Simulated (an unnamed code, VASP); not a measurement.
# GaAs: VASP beside the unnamed code

One calculation is typed for both programs; each brings its own data sets. How far apart do they land? The cell is taken from a series of runs on this material, whose earlier steps may have relaxed, scaled, displaced or heated it; both programs get it as it stands.

Calculated with the unnamed code; plane waves, with VASP 6.6.1 beside it; PBEsol.

**1. Set-up**

The structure is hexagonal, space group P6_3mc (No. 186). The conventional cell has a = 4.000 Å, b = 4.000 Å, c = 6.540 Å, α = 90.00°, β = 90.00°, γ = 120.00°. Nearest to As lie 4 Ga at 2.45 Å. Nearest to Ga lie 4 As at 2.45 Å. Farther neighbours are not listed.

**2. VASP: relaxation of cell and atoms, PBEsol, pair 1**

The relaxed volume is the usual yardstick between codes: in a stiff, nearly cubic crystal its relative difference is about their pressure difference at one cell divided by the bulk modulus.

Lines of VASP's logs that name or quote its potential files are left out.

The input, INCAR:

```
SYSTEM = GaAs
PREC = Accurate
ENCUT = 500
EDIFF = 1E-07
NELM = 120
ISMEAR = -1
SIGMA = 0.02
LREAL = .FALSE.
ALGO = Normal
GGA = PS
NBANDS = 24
LORBIT = 11
LWAVE = .FALSE.
LCHARG = .FALSE.
ISIF = 3
IBRION = 2
NSW = 80
EDIFFG = -0.005
LASPH = .TRUE.
GGA_COMPAT = .FALSE.
NELMIN = 4
EFERMI = MIDGAP
KPAR = 2
```

The input, POSCAR:

```
GaAs
1.0
    4.0000000000      0.0000000000      0.0000000000
   -2.0000000000      3.4641016200      0.0000000000
    0.0000000000      0.0000000000      6.5400000000
As Ga
2 2
Direct
    0.3333333300      0.6666666700      0.3750000000
    0.6666666700      0.3333333300      0.8750000000
    0.3333333300      0.6666666700      0.0000000000
    0.6666666700      0.3333333300      0.5000000000
```

The input, KPOINTS:

```
Automatic mesh
0
Gamma
9 9 5
0 0 0
```

The projector-augmented-wave data sets are As and Ga_d (PBE family, release 64).

Launch:

```console
$ mpirun -np 2 vasp_std
```

Numbers of over 12 decimals in the logs are rounded to 6 here.

What it wrote:

```text
[banner, memory and clock lines left out]
running    2 mpi-ranks, on    1 nodes
 distrk:  each k-point on    1 cores,    2 groups
 distr:  one band on    1 cores,    1 groups

 POSCAR found type information on POSCAR AsGa
 POSCAR found :  2 types and       4 ions
|                                                                             |
|               ----> ADVICE to this user running VASP <----                  |
|                                                                             |
|     You enforced a specific xc type in the INCAR file but a different       |
|     [... a line on the potential file left out ...]
|     I HOPE YOU KNOW WHAT YOU ARE DOING!                                     |
|                                                                             |

 LDA part: xc-table for (Slater+PW92), standard interpolation
 POSCAR, INCAR and KPOINTS ok, starting setup
 FFT: planning ... GRIDC
 FFT: planning ... GRID_SOFT
 FFT: planning ... GRID
 WAVECAR not read
 entering main loop
       N       E                     dE             d eps       ncg     rms          rms(c)
DAV:   1     0.235197506004E+03    0.23520E+03   -0.16943E+04  1728   0.206E+03
DAV:   2     0.732012214481E+01   -0.22788E+03   -0.22207E+03  1896   0.453E+02
DAV:   3    -0.178592979804E+02   -0.25179E+02   -0.24758E+02  2192   0.120E+02
DAV:   4    -0.185279093164E+02   -0.66861E+00   -0.66827E+00  2016   0.218E+01
DAV:   5    -0.185422029760E+02   -0.14294E-01   -0.14291E-01  2208   0.289E+00    0.414E+00
DAV:   6    -0.182026937331E+02    0.33951E+00   -0.58673E-01  2528   0.123E+01    0.235E+00
DAV:   7    -0.181396661920E+02    0.63028E-01   -0.24946E-01  2320   0.324E+00    0.722E-01
DAV:   8    -0.181372030817E+02    0.24631E-02   -0.42243E-02  2104   0.270E+00    0.173E-01
DAV:   9    -0.181373240943E+02   -0.12101E-03   -0.49913E-03  2152   0.122E+00    0.637E-02
DAV:  10    -0.181373547902E+02   -0.30696E-04   -0.60716E-04  2080   0.252E-01    0.284E-02
DAV:  11    -0.181374307205E+02   -0.75930E-04   -0.16535E-04  2184   0.926E-02    0.107E-02
DAV:  12    -0.181374295703E+02    0.11502E-05   -0.14880E-05  2064   0.399E-02    0.730E-03
DAV:  13    -0.181374307601E+02   -0.11898E-05   -0.88848E-06  2016   0.111E-02    0.791E-03
DAV:  14    -0.181374297009E+02    0.10592E-05   -0.28629E-06  1664   0.837E-03    0.156E-03
DAV:  15    -0.181374297590E+02   -0.58038E-07   -0.25519E-07  1824   0.247E-03
   1 F= -.18137430E+02 E0= -.18137430E+02  d E =-.181374E+02
[...]
2 F= -.18138662E+02 E0= -.18138662E+02  d E =-.123209E-02
[...]
3 F= -.18138691E+02 E0= -.18138691E+02  d E =-.126140E-02
[...]
4 F= -.18138999E+02 E0= -.18138999E+02  d E =-.308313E-03
 trial-energy change:   -0.000308  1 .order   -0.000306   -0.000446   -0.000167
 step:   1.5190(harm=  1.5564)  dis= 0.00346  next Energy=   -18.139047 (dE=-0.355E-03)
 bond charge predicted
       N       E                     dE             d eps       ncg     rms          rms(c)
DAV:   1    -0.181391253496E+02   -0.12587E-03   -0.14036E-02  2056   0.778E-01    0.599E-02
DAV:   2    -0.181390862866E+02    0.39063E-04   -0.51488E-04  2640   0.245E-01    0.341E-02
DAV:   3    -0.181390502607E+02    0.36026E-04   -0.62531E-05  2336   0.963E-02    0.509E-03
DAV:   4    -0.181390521090E+02   -0.18482E-05   -0.22689E-05  1824   0.421E-02    0.245E-03
DAV:   5    -0.181390520165E+02    0.92426E-07   -0.70236E-07  2336   0.880E-03
   5 F= -.18139052E+02 E0= -.18139052E+02  d E =-.360857E-03
 curvature:  -0.90 expect dE=-0.287E-05 dE for cont linesearch -0.230E-06
 trial: gam=-0.02546 g(F)=  0.939E-06 g(S)=  0.224E-05 ort = 0.117E-04 (trialstep = 0.108E+01)
 search vector abs. value=  0.293E-05
 reached required accuracy - stopping structural energy minimisation
```

OUTCAR, selected parts (step 2):

```text
ion  position               nearest neighbor table
   1  0.333  0.667  0.375-   4 2.45   4 2.45   4 2.45   3 2.45
   2  0.667  0.333  0.875-   3 2.45   3 2.45   3 2.45   4 2.45
   3  0.333  0.667  0.000-   2 2.45   2 2.45   2 2.45   1 2.45
   4  0.667  0.333  0.500-   1 2.45   1 2.45   1 2.45   2 2.45

  LATTYP: Found a hexagonal cell.
 ALAT       =     4.0000000000
 C/A-ratio  =     1.6350000000

 Subroutine GETGRP returns: Found 12 space group operations
 (whereof  6 operations were pure point group operations)

The static configuration has the point symmetry C_3v.
 The point group associated with its full space group is C_6v.

 Found     36 irreducible k-points:

   k-points           NKPTS =     36   k-points in BZ     NKDIM =     36   number of bands    NBANDS=     24

   dimension x,y,z NGX =    30 NGY =   30 NGZ =   48
   dimension x,y,z NGXF=    60 NGYF=   60 NGZF=   96

   ENCUT  =  500.0 eV  36.75 Ry    6.06 a.u.   7.29  7.29 11.92*2*pi/ulx,y,z

   NELECT =      36.0000    total number of electrons

 k-points in reciprocal lattice and weights: Automatic mesh
   0.00000000  0.00000000  0.00000000       0.002
   0.11111111  0.00000000  0.00000000       0.015
   0.22222222  0.00000000  0.00000000       0.015
   0.33333333  0.00000000  0.00000000       0.015
   0.44444444  0.00000000  0.00000000       0.015
   0.11111111  0.11111111  0.00000000       0.015
   0.22222222  0.11111111  0.00000000       0.030
   0.33333333  0.11111111  0.00000000       0.030
   0.44444444  0.11111111  0.00000000       0.015
[...]
0.33333333  0.22222222  0.40000000       0.059
   0.33333333  0.33333333  0.40000000       0.010

 average (electrostatic) potential at core
       1 -50.2455       2 -50.2455       3 -66.2696       4 -66.2696

 E-fermi :   4.0842

 k-point     1 :       0.0000    0.0000    0.0000
  band No.  band energies     occupation
    ...
     14       2.6008      2.00000
     15       2.6008      2.00000
     16       3.6760      2.00000
     17       3.8628      1.99997
     18       3.8628      1.99997
     19       4.2918      0.00006
     20       4.4969      0.00000
     21       7.2965      0.00000
     22       7.2965      0.00000
     23       7.6707      0.00000
    ...

 k-point     2 :       0.1111    0.0000    0.0000
  band No.  band energies     occupation
    ...
     14       1.5231      2.00000
     15       2.3468      2.00000
     16       2.3787      2.00000
     17       3.5109      2.00000
     18       3.6884      2.00000
     19       5.3297      0.00000
     20       5.4919      0.00000
     21       7.1567      0.00000
     22       7.5944      0.00000
     23       7.9615      0.00000
    ...

 k-point     3 :       0.2222    0.0000    0.0000
  band No.  band energies     occupation
    ...
     14       0.1565      2.00000
     15       0.7132      2.00000
     16       1.8402      2.00000
     17       2.9736      2.00000
     18       3.2815      2.00000
     19       5.5744      0.00000
     20       6.0946      0.00000
     21       7.8865      0.00000
     22       8.0812      0.00000
     23       8.1464      0.00000
    ...

  Total        0.0094751      0.0094751      0.0025166      0.0000000      0.0000000      0.0000000
  in kB        0.1672850      0.1672850      0.0444311      0.0000000      0.0000000      0.0000000
  external PRESSURE =       0.1263337 kB  Pullay stress =       0.0000000 kB

  energy-cutoff  :      500.00
  volume of cell :       90.75
      direct lattice vectors                 reciprocal lattice vectors
     3.990951641  0.000000000  0.000000000     0.250566805  0.144664812  0.000000000
    -1.995475820  3.456265511 -0.000000000     0.000000000  0.289329624  0.000000000
     0.000000000  0.000000000  6.578922119    -0.000000000  0.000000000  0.152000583

 POSITION                                       TOTAL-FORCE (eV/Angst)
 -----------------------------------------------------------------------------------
     -0.00000      2.30418      2.46387         0.000000      0.000000     -0.002206
      1.99548      1.15209      5.75333         0.000000      0.000000     -0.002206
     -0.00000      2.30418      0.00323        -0.000000      0.000000      0.002206
      1.99548      1.15209      3.29269         0.000000     -0.000000      0.002206
 -----------------------------------------------------------------------------------
    total drift:                                0.000001     -0.000001     -0.000043

  FREE ENERGIE OF THE ION-ELECTRON SYSTEM (eV)
  ---------------------------------------------------
  free  energy   TOTEN  =       -18.1390520165 eV

  energy  without entropy=      -18.1390519445  energy(sigma->0) =      -18.13905198

 reached required accuracy - stopping structural energy minimisation

 total charge
# of ion       s       p       d       tot
------------------------------------------
    1        1.211   1.589   0.031   2.831
    2        1.211   1.589   0.031   2.831
    3        0.881   0.798   9.994  11.673
    4        0.881   0.798   9.994  11.673
--------------------------------------------------
tot          4.185   4.774  20.050  29.008

[... 3 further parts left out ...]
```

CONTCAR:

```
GaAs
   1.00000000000000
     3.9909516408702088    0.0000000000000000    0.0000000000000000
    -1.9954758204351044    3.4562655110980631   -0.0000000000000000
     0.0000000000000000    0.0000000000000000    6.5789221194420264
  As              Ga
     2     2
Direct
     0.3333333300000021    0.6666666699999979    0.3745094127659029
     0.6666666699999979    0.3333333300000021    0.8745094127659029
     0.3333333300000021    0.6666666699999979    0.0004905872340970
     0.6666666699999979    0.3333333300000021    0.5004905872340971
```

**3. The unnamed code: relaxation of cell and atoms, PBEsol, pair 1**

The unnamed code runs on its PAW soft_1 files.

The same cell, functional, mesh and smearing now go to the unnamed code.

The input, input.yaml:

```yaml
crystal:
  lattice:
    - [4.0, 0.0, 0.0]
    - [-2.0, 3.46410162, 0.0]
    - [0.0, 0.0, 6.54]
  atoms:
    - { symbol: As, position: [0.33333333, 0.66666667, 0.375] }
    - { symbol: As, position: [0.66666667, 0.33333333, 0.875] }
    - { symbol: Ga, position: [0.33333333, 0.66666667, 0.0] }
    - { symbol: Ga, position: [0.66666667, 0.33333333, 0.5] }
kpoints:
  mp_grid: { grid: [9, 9, 5] }
scf:
  occupations: { method: fermi_dirac, width: 0.02 }
hamiltonian:
  xc: pbesol
  pseudopotentials: { kind: paw, paw: { folder: soft_1 }, xc_functional: pbe }
basis:
  ecutwfc: 600
output:
  forces: true
  stress: true
  write_density: true
  write_potential: true
  elf: true
  volumetric_format: npy
relax:
  f_tol: 0.005
  max_steps: 70
  cell: { stress_tol: 0.02, p_target: 0 }
```

Launch:

```console
$ dft run input.yaml --threads 4 --pin off --max-ram 10240MiB --backend cpu --events-out ev --progress --plain --runs-dir out
```

What it wrote:

```text
Engine: dft, x86_64-unknown-linux-gnu
Pseudopotentials: kind: paw
Pseudopotential: As, paw, valence charge 15, recommended cutoff 420 eV (normal), soft_1/As.paw
Pseudopotential: Ga, paw, valence charge 13, recommended cutoff 420 eV (normal), soft_1/Ga.paw
Functional definition: PBEsol
  exchange = pbesol_x
  correlation = pbesol_c
Crystal: 4 atoms, lattice volume = 90.621 Å³
Basis set: ecut = 600 eV, 3009 PW (Γ), exchange–correlation on 64×64×108 points (8 copies of the dense FFT grid, shifted against one another)
Bands: 34, of which v1, the nominal top of the filled ones, is band 28 counted from 1 (27 counted from 0)
Symmetry: 12 space group operations
Space group: P63mc (ITA 186), of the structure as read, at distance tolerance 4.5e-5 Å
k-points: 36 of 405 (time reversal used)
Non-local potential: As, projectors of the file, l = 0: 2, l = 1: 2, l = 2: 3, l = 3: 1
Non-local potential: Ga, projectors of the file, l = 0: 2, l = 1: 2, l = 2: 3, l = 3: 1
PAW form: soft (Blöchl's): semilocal exchange-correlation on the pseudo side does not see the compensation charge
PAW frozen core: As, regenerated for the run's functional, and the local potential with it (the file was generated under x = pbe(κ = 0.804, μ = 0.219515), c = pbe(β = 0.066725))
PAW frozen core: Ga, regenerated for the run's functional, and the local potential with it (the file was generated under x = pbe(κ = 0.804, μ = 0.219515), c = pbe(β = 0.066725))
PAW one-centre angular grid: As, 590 points (default); XC on 64 Gauss nodes
PAW one-centre angular grid: Ga, 590 points (default); XC on 64 Gauss nodes
Initial density: superposition of atomic densities (chi_scale 0.1, normalization cell, long waves kept (reshape's long-wave potential 0.00 eV rms))
Initial wavefunctions: pseudopotential atomic-orbital guess
Functional: x = pbesol(κ = 0.804, μ = 0.123457), c = pbesol(β = 0.046)
SCF iter   1: F=—  HF=-17113.926908 eV  |F-HF|=—  |Δ(HF+E_count)|=         —  Δρ=4.31e-2  dr2=9.36e-1  ethr=3.10e-3  ⟨swp⟩=6.2  Hψ=4580  notcnv=0
preconditioner: auto → Resta (q_TF=auto, 2.518 Å⁻¹)  ε∞=3.5  [insulator: Δε(μ)=0.509 eV  Ē_g=14.825 eV  σ=0.020 eV  W_gap=1.00  n_scr=22 (ndim 8)  ℏωp=23.4 eV  f_vac=0.015  D(μ)=0.00/eV (n_scr^D=0)  ε∞_Penn≈3.5]
SCF iter   2: F=—  HF=-17113.783310 eV  |F-HF|=—  |Δ(HF+E_count)|=   1.44e-1  Δρ=2.37e-2  dr2=3.32e-1  ethr=1.67e-3  ⟨swp⟩=2.0  Hψ=1678  notcnv=0  defer=50
SCF iter   3: F=—  HF=-17113.698342 eV  |F-HF|=—  |Δ(HF+E_count)|=   8.50e-2  Δρ=2.22e-3  dr2=7.14e-3  ethr=5.93e-4  ⟨swp⟩=3.0  Hψ=1988  notcnv=0  defer=50
SCF iter   4: F=—  HF=-17113.696700 eV  |F-HF|=—  |Δ(HF+E_count)|=   1.64e-3  Δρ=2.03e-3  dr2=2.87e-3  ethr=1.28e-5  ⟨swp⟩=2.0  Hψ=1990  notcnv=0  defer=50
SCF iter   5: F=—  HF=-17113.697302 eV  |F-HF|=—  |Δ(HF+E_count)|=   6.02e-4  Δρ=8.77e-4  dr2=6.69e-4  ethr=5.13e-6  ⟨swp⟩=2.0  Hψ=1966  notcnv=0  defer=50
SCF iter   6: F=—  HF=-17113.697489 eV  |F-HF|=—  |Δ(HF+E_count)|=   1.86e-4  Δρ=3.32e-4  dr2=8.30e-5  ethr=1.19e-6  ⟨swp⟩=2.0  Hψ=2298  notcnv=0  defer=50
SCF iter   7: F=—  HF=-17113.697518 eV  |F-HF|=—  |Δ(HF+E_count)|=   2.94e-5  Δρ=5.98e-5  dr2=3.76e-6  ethr=1.48e-7  ⟨swp⟩=2.0  Hψ=1815  notcnv=0  defer=50
SCF iter   8: F=—  HF=-17113.697525 eV  |F-HF|=—  |Δ(HF+E_count)|=   6.91e-6  Δρ=1.62e-5  dr2=2.31e-7  ethr=6.72e-9  ⟨swp⟩=2.0  Hψ=1822  notcnv=0  defer=50
SCF iter   9: F=-17113.697525 eV  HF=-17113.697525 eV  |F-HF|=7.84e-9  |Δ(HF+E_count)|=   4.66e-7  Δρ=2.60e-6  dr2=5.83e-9  ethr=1.79e-10  ⟨swp⟩=8.0  Hψ=6899  notcnv=0
SCF 1 converged in 9 iterations: F = -17113.697525 eV  dr2 = 5.83e-9
  greatest PAW one-centre occupation: 0.999 electrons in one spin orbital (limit 2), on the As atom at site 0 (counted from 0), in its partial waves of l = 2
relax step   1: F+E_penalty+E_count = -17113.69752548 eV  Δ(F+E_penalty+E_count) = +0.000e0 eV  max|allowed force component| = 5.817e-3 eV/Å  Δτ_max = 0.0000 Å  P = -0.018 GPa  Ω = 90.621 Å³  (9 SCF iters, dr2 threshold 1.00e-7 eV, accepted)
[...]
relax step   2: F+E_penalty+E_count = -17113.69867743 eV  Δ(F+E_penalty+E_count) = -1.152e-3 eV  max|allowed force component| = 3.811e-2 eV/Å  Δτ_max = 0.0069 Å  P = -0.022 GPa  Ω = 90.596 Å³  energy of the carried Pulay correction = +3.041e-7 eV  (5 SCF iters, dr2 threshold 4.00e-7 eV, accepted)
[...]
relax step   3: F+E_penalty+E_count = -17113.69908155 eV  Δ(F+E_penalty+E_count) = -4.041e-4 eV  max|allowed force component| = 1.065e-2 eV/Å  Δτ_max = 0.0030 Å  P = -0.007 GPa  Ω = 90.588 Å³  energy of the carried Pulay correction = +4.068e-7 eV  (4 SCF iters, dr2 threshold 9.08e-8 eV, accepted)
[...]
relax step   4: F+E_penalty+E_count = -17113.69909368 eV  Δ(F+E_penalty+E_count) = -1.213e-5 eV  max|allowed force component| = 2.874e-3 eV/Å  Δτ_max = 0.0004 Å  P = -0.001 GPa  Ω = 90.581 Å³  energy of the carried Pulay correction = +4.932e-7 eV  (4 SCF iters, dr2 threshold 7.09e-9 eV, accepted)
[...]
relax step   5: F+E_penalty+E_count = -17113.69909364 eV  Δ(F+E_penalty+E_count) = +3.606e-8 eV  max|allowed force component| = 2.886e-3 eV/Å  Δτ_max = 0.0000 Å  P = -0.001 GPa  Ω = 90.581 Å³  stress off target by 1.67e-2 GPa  SCF on the basis re-selected at this cell (its energy is not comparable with the rows above)  (6 SCF iters)
basis re-selected at this cell: Δ(F+E_penalty+E_count) = +3.606e-8 eV, ΔP = +0.000 GPa vs the last step (what re-selecting the basis moved, of the pressure what is left beyond the Pulay correction that the steps carried, after the strain that the cell walked since its last selection, with what the two solves' SCF thresholds leave and, on support functions, any second-order correction that the steps lacked; it is no m [...]
SCF converged after 6 iterations
Free energy (F): -17113.699094 eV
Harris-Foulkes:  -17113.699094 eV  (|F-HF|=0.00e0)
Internal energy: -17113.699094 eV  (E = F + TS)
E sigma→0 (E₀):  -17113.699094 eV
Entropy (-TS):   -0.000000 eV (-0.000 meV/atom)
Fermi energy:    8.080282 eV
--- Per-component energies (eV) ---
  E_band       = -648.746124
  E_kinetic    = 419.482297
  E_local      = -7342.543758  (includes V_loc(G=0)·N_el)
  E_nonlocal   = -967.430801
  E_hartree    = 4271.711985
  E_xc         = -265.722215
  E_vxc        = -259.714217  (∫ρ·V_xc dr)
  E_paw        = -7847.074041  (= ΣΔE_a)
  E_vpaw       = -1041.963546  (= ΣTr[D̂ρ^β])
  E_aug_tail   = -0.000002  (compensation charges beyond the density's cutoff)
  E_ewald      = -5385.781376
  E_core_change = 3.658819  (= ΣΔE_core)
  E_smearing   = -0.000000  (= −TS)
  E_closure    = 0.000000  (closes the sum)
  Σ components = -17113.699094   (vs F -17113.699094, Δ=0.00e0)
--- Forces (eV/Å), atoms counted from 1 ---
  atom   1  As     0.00000000    -0.00000000     0.00288653
  atom   2  As    -0.00000000     0.00000000     0.00288653
  atom   3  Ga    -0.00000000     0.00000000    -0.00288647
  atom   4  Ga     0.00000000    -0.00000000    -0.00288647
  max |Σ_I F_I| component: 1.22e-7 eV/Å
--- Stress (GPa, compression-positive) ---
       -0.009766      -0.000000      -0.000000
       -0.000000      -0.009766      -0.000000
       -0.000000      -0.000000       0.016736
  P = ⅓ Tr σ = -0.0009 GPa (-0.009 kbar)
--- Band table (eV; the first three rows and the last of 36) ---
  k-point 0: bands = [... 24 lower, 6.5954, 7.6686, 7.8573, 7.8573, 8.2894, 8.4982, 11.3020, 11.3020, ... 2 higher]
  k-point 1: bands = [... 24 lower, 6.6901, 6.6901, 7.6981, 7.6981, 8.6248, 9.4293, 11.4555, 11.4555, ... 2 higher]
  k-point 2: bands = [... 24 lower, 6.9567, 6.9567, 7.3345, 7.3345, 8.9892, 9.4830, 11.8571, 11.8571, ... 2 higher]
  k-point 35: bands = [... 24 lower, 3.7136, 4.2180, 5.9340, 5.9340, 10.0807, 10.0807, 11.7045, 13.3159, ... 2 higher]
--- Relaxed structure (4 steps of the walk, 4 accepted, 1 SCFs on fresh bases) ---
  F+E_penalty+E_count = -17113.69909364 eV   max|allowed force component| = 2.886e-3 eV/Å   (the final SCF, on the basis selected at the relaxed cell)
  cell:  # Å, volume = 90.5811 Å³
    - [3.988599, 0.0, 0]
    - [-1.994299, 3.454228, 0]
    - [0, 0.0, 6.574557]
  atoms:
    - { symbol: As, position: [0.333333, 0.666667, 0.374469] }
    - { symbol: As, position: [0.666667, 0.333333, 0.874469] }
    - { symbol: Ga, position: [0.333333, 0.666667, 0.000531182] }
    - { symbol: Ga, position: [0.666667, 0.333333, 0.500531] }
```

Together with a second run for the bands and any earlier pass of the relaxation (not shown), it took 23 s on 4 threads of AMD EPYC 7B13 (Zen 3), shared host.

**4. Side by side**

Known differences besides the potentials themselves: the data sets hold 56 valence electrons in the unnamed code (on its PAW soft_1 files) and 36 in VASP; the cutoff is 600 eV in the unnamed code and 500 eV in VASP; the unnamed code makes its cores anew for this functional, VASP keeps those of its PBE data sets; the unnamed code adds a Pulay correction to the stress that steers its cell, VASP none. Total energies have different zeros and are not compared.

The two programs side by side:

```
                                         quantity  unnamed  VASP  difference
                                      volume (Å³)   90.58  90.75     -0.18 %
edge a after relaxation, in the typed setting (Å)   3.989  3.991     -0.06 %
edge c after relaxation, in the typed setting (Å)   6.575  6.579     -0.07 %
```

(Continued in part 2 of 2.)

[Lines on the potential files, build, host, timing and source positions are cut from VASP's logs without a mark.]

[Logs are printed without paths, hosts, clocks, repeated set-up lines and the standing remarks that a program may print on its own settings, such as how far it seeks lower states.]

[Hosts, paths, dates, database ids (printed as entryN), source tags and the programs' standing remarks are cut or masked in the printed files.]

[VASP runs that did not converge can be left out without a line of their own.]
